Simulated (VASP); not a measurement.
Data:

```xyz
2
Lattice="1.7917 -3.1033 0.0000 1.7917 3.1033 0.0000 0.0000 0.0000 5.6390" Properties=species:S:1:pos:R:3 pbc="T T T"
Tl     1.7917     1.0344     1.4097
Tl     1.7917    -1.0344     4.2292
```

The numbers are results of PBE GGA, VASP's PBE PAW potentials (set 64) (plane waves; VASP), not measurements. Numerical set-up: 480 eV cut-off, 12×12×6 Γ-centred mesh, first-order Methfessel-Paxton smearing of 0.10 eV, potentials Tl_d.

Each row applies one change to this cell, which was relaxed at other settings and keeps the small stress of the first row; at a fixed cut-off the stress holds a Pulay part, so it need not integrate to ΔE exactly. Stress is in GPa, positive when the cell is compressed.

| change | ΔE (meV/atom) | σxx | σyy | σzz | largest shear component, with its sign (GPa) | largest force (eV/Å) |
|---|---|---|---|---|---|---|
| none | 0.0 | 0.16 | 0.16 | -0.07 | 0.00 | 0.000 |
| atom 1 (Tl) moved by -0.050 Å along z | 1.6 | 0.18 | 0.18 | -0.03 | 0.00 | 0.129 |
| uniaxial strain of +1.0 % along y | 0.0 | -0.03 | -0.22 | -0.25 | 0.00 | 0.008 |
| biaxial strain of +4.0 % in the xz plane | ? | ? | ? | ? | ? | ? |
| biaxial strain of -0.5 % in the xy plane | 0.7 | 0.49 | 0.49 | 0.10 | 0.00 | 0.000 |
| atom 2 (Tl) moved by -0.025 Å along z | 0.4 | 0.17 | 0.17 | -0.06 | 0.00 | 0.065 |
| biaxial strain of -3.0 % in the xz plane with the ions relaxed | ? | ? | ? | ? | ? | ? |

### Question
Some entries are withheld; supply them.

### Answer

- biaxial strain of +4.0 % in the xz plane, ΔE (meV/atom): 16.5
- biaxial strain of +4.0 % in the xz plane, σxx: -1.65
- biaxial strain of +4.0 % in the xz plane, σyy: -0.98
- biaxial strain of +4.0 % in the xz plane, σzz: -2.38
- biaxial strain of +4.0 % in the xz plane, largest shear component, with its sign (GPa): 0.00
- biaxial strain of +4.0 % in the xz plane, largest force (eV/Å): 0.012
- biaxial strain of -3.0 % in the xz plane with the ions relaxed, ΔE (meV/atom): 13.4
- biaxial strain of -3.0 % in the xz plane with the ions relaxed, σxx: 2.18
- biaxial strain of -3.0 % in the xz plane with the ions relaxed, σyy: 1.66
- biaxial strain of -3.0 % in the xz plane with the ions relaxed, σzz: 2.52
- biaxial strain of -3.0 % in the xz plane with the ions relaxed, largest shear component, with its sign (GPa): 0.00
- biaxial strain of -3.0 % in the xz plane with the ions relaxed, largest force (eV/Å): 0.000

Failed runs are left out, and for metals the shear rows, which the mesh's noise covers.

The compound is Tl in the hcp structure.
